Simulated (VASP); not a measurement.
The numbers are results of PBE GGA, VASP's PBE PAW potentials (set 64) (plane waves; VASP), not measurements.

VASP input:

### INCAR
```
# general
SYSTEM   = TlBr
PREC     = Accurate
ENCUT    = 400
LREAL    = .FALSE.
LASPH    = .TRUE.

# electronic loop
EDIFF    = 1E-8
NELM     = 100
ALGO     = Normal
LMAXMIX  = 4

# smearing
ISMEAR   = 0
SIGMA    = 0.01

# functional
GGA      = PE

# ions
IBRION   = 8
NSW      = 1

# output
LWAVE    = .FALSE.
LCHARG   = .FALSE.

# other
LEPSILON = .TRUE.
```

KPOINTS:
```
Automatic mesh
0
Gamma
7 7 7
0 0 0
```

File POSCAR:
```
TlBr
1
    4.0457287512     0.0000000000    -0.0000000000
    0.0000000000     4.0457287512     0.0000000000
   -0.0000000000     0.0000000000     4.0457287512
Tl Br
1 1
Direct
  0.0000000000   0.0000000000   0.0000000000
  0.5000000000   0.5000000000   0.5000000000
```

POTCAR, in this order: Tl_d Br (PBE.64 set). Program: vasp_std.

The resulting files:

### OUTCAR
```
 ion  position               nearest neighbor table
   1  0.000  0.000  0.000-
   2  0.500  0.500  0.500-
  LATTYP: Found a simple cubic cell.
 ALAT       =     4.0457287512
 Subroutine PRICEL returns:
 Original cell was already a primitive cell.
 Subroutine GETGRP returns: Found 48 space group operations
The static configuration has the point symmetry O_h .
The dynamic configuration has the point symmetry O_h .
 Subroutine INISYM returns: Found 48 space group operations
 Subroutine IBZKPT returns following result:
 Found     20 irreducible k-points:

 Following reciprocal coordinates:
            Coordinates               Weight
  0.000000  0.000000  0.000000      1.000000
  0.142857  0.000000  0.000000      6.000000
  0.285714  0.000000  0.000000      6.000000
  0.428571  0.000000  0.000000      6.000000
  0.142857  0.142857  0.000000     12.000000
  0.285714  0.142857  0.000000     24.000000
  0.428571  0.142857  0.000000     24.000000
  0.285714  0.285714  0.000000     12.000000
  0.428571  0.285714  0.000000     24.000000
  0.428571  0.428571  0.000000     12.000000
  0.142857  0.142857  0.142857      8.000000
  0.285714  0.142857  0.142857     24.000000
  0.428571  0.142857  0.142857     24.000000
  0.285714  0.285714  0.142857     24.000000
  0.428571  0.285714  0.142857     48.000000
  0.428571  0.428571  0.142857     24.000000
  0.285714  0.285714  0.285714      8.000000
  0.428571  0.285714  0.285714     24.000000
  0.428571  0.428571  0.285714     24.000000
  0.428571  0.428571  0.428571      8.000000
 Subroutine IBZKPT_HF returns following result:
   k-points           NKPTS =     20   k-points in BZ     NKDIM =     20   number of bands    NBANDS=     14
   number of dos      NEDOS =    301   number of ions     NIONS =      2
   total plane-waves  NPLWV =  21952
...
```

**OUTCAR**
```


 HEAD OF MICROSCOPIC STATIC DIELECTRIC TENSOR (INDEPENDENT PARTICLE, excluding Hartree and local field effects)
 ------------------------------------------------------
           6.203909    -0.000000     0.000000
           0.000000     6.203909     0.000000
           0.000000     0.000000     6.203909
 ------------------------------------------------------

 MACROSCOPIC STATIC DIELECTRIC TENSOR (including local field effects in DFT)
 ------------------------------------------------------
           5.717220     0.000000     0.000000
          -0.000000     5.717220     0.000000
          -0.000000     0.000000     5.717220
 ------------------------------------------------------

 PIEZOELECTRIC TENSOR (including local field effects)  for field in x, y, z        (e  Angst)
          XX          YY          ZZ          XY          YZ          ZX
  --------------------------------------------------------------------------------
  x     0.00000     0.00000     0.00000     0.00000     0.00000     0.00000
  y     0.00000     0.00000     0.00000     0.00000     0.00000     0.00000
  z     0.00000     0.00000     0.00000     0.00000     0.00000     0.00000

 PIEZOELECTRIC TENSOR (including local field effects)  for field in x, y, z        (C/m^2)
          XX          YY          ZZ          XY          YZ          ZX
  --------------------------------------------------------------------------------
  x     0.00000     0.00000     0.00000     0.00000     0.00000     0.00000
  y     0.00000     0.00000     0.00000     0.00000     0.00000     0.00000
  z     0.00000     0.00000     0.00000     0.00000     0.00000     0.00000

 BORN EFFECTIVE CHARGES (including local field effects) (in |e|, cummulative output)
 ---------------------------------------------------------------------------------
 ion    1
    1     2.06200    -0.00000     0.00000
    2    -0.00000     2.06200     0.00000
    3    -0.00000     0.00000     2.06200
 ion    2
    1    -2.06200     0.00000    -0.00000
    2     0.00000    -2.06200    -0.00000
    3     0.00000    -0.00000    -2.06200

   1 f  =    0.592823 THz     3.724816 2PiTHz   19.774442 cm-1     2.451717 meV

   2 f  =    0.592823 THz     3.724816 2PiTHz   19.774442 cm-1     2.451717 meV

   3 f  =    0.592823 THz     3.724816 2PiTHz   19.774442 cm-1     2.451717 meV

   4 f/i=    0.053712 THz     0.337484 2PiTHz    1.791647 cm-1     0.222136 meV

   5 f/i=    0.053712 THz     0.337484 2PiTHz    1.791647 cm-1     0.222136 meV

   6 f/i=    0.053712 THz     0.337484 2PiTHz    1.791647 cm-1     0.222136 meV

 MACROSCOPIC STATIC DIELECTRIC TENSOR IONIC CONTRIBUTION
 ------------------------------------------------------
         151.935222     0.000000     0.000000
           0.000000   151.935222     0.000000
           0.000000     0.000000   151.935222
 ------------------------------------------------------

 ELASTIC MODULI CONTR FROM IONIC RELAXATION (kBar)
 Direction    XX          YY          ZZ          XY          YZ          ZX
 --------------------------------------------------------------------------------
 XX           0.0000      0.0000      0.0000      0.0000      0.0000      0.0000
 YY           0.0000      0.0000      0.0000      0.0000      0.0000      0.0000
 ZZ           0.0000      0.0000      0.0000      0.0000      0.0000      0.0000
 XY           0.0000      0.0000      0.0000      0.0000      0.0000      0.0000
 YZ           0.0000      0.0000      0.0000      0.0000      0.0000      0.0000
 ZX           0.0000      0.0000      0.0000      0.0000      0.0000      0.0000
 --------------------------------------------------------------------------------

 PIEZOELECTRIC TENSOR IONIC CONTR  for field in x, y, z        (C/m^2)
          XX          YY          ZZ          XY          YZ          ZX
  --------------------------------------------------------------------------------
  x     0.00000     0.00000     0.00000     0.00000     0.00000     0.00000
  y     0.00000     0.00000     0.00000     0.00000     0.00000     0.00000
  z     0.00000     0.00000     0.00000     0.00000     0.00000     0.00000
```
(Selected blocks of OUTCAR.)

The dielectric response may not be converged in the k-mesh; for small gaps it tends to come out too large.

The compound is TlBr in the CsCl type structure. It was relaxed first.
